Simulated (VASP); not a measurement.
Here is the system:

```yaml
crystal:
  lattice:
    - [1.94938, -3.37642, 0.00000]
    - [1.94938, 3.37642, 0.00000]
    - [0.00000, 0.00000, 5.27496]
  atoms:
    - { symbol: Mn, position: [0.00000, 0.00000, 0.50000], spin: 2.1 }
    - { symbol: Mn, position: [0.00000, 0.00000, 0.00000], spin: 2.1 }
    - { symbol: Sb, position: [0.33333, 0.66667, 0.25000], spin: -0.1 }
    - { symbol: Sb, position: [0.66667, 0.33333, 0.75000], spin: -0.1 }
```

Calculation: LDA (Ceperley-Alder, Perdew-Zunger), VASP's LDA PAW potentials (set 64) (plane waves; VASP 6.6.1). Settings: 400 eV cut-off, 10×10×7 Γ-centred mesh, tetrahedra with Blöchl corrections, potentials Mn_pv Sb.

The cores are frozen, which limits the accuracy of field gradients.

### Question
Give the principal components of the electric field gradient (V/Å²) and the asymmetry η at each nucleus.

### Answer

| atom | Vxx | Vyy | Vzz | η |
|---|---|---|---|---|
| Mn1 | 28.5 | 28.5 | -56.9 | 0.00 |
| Mn2 | 28.5 | 28.5 | -56.9 | 0.00 |
| Sb3 | -43.9 | -43.9 | 87.8 | 0.00 |
| Sb4 | -43.9 | -43.9 | 87.8 | 0.00 |

The compound is MnSb in the NiAs type structure. It was started ferromagnetic. It was relaxed first, from a cell close to the measured one, which changed the volume by -19 %. This collapse is far too large, so the field gradients belong to a strongly compressed cell and not to MnSb at its real volume.
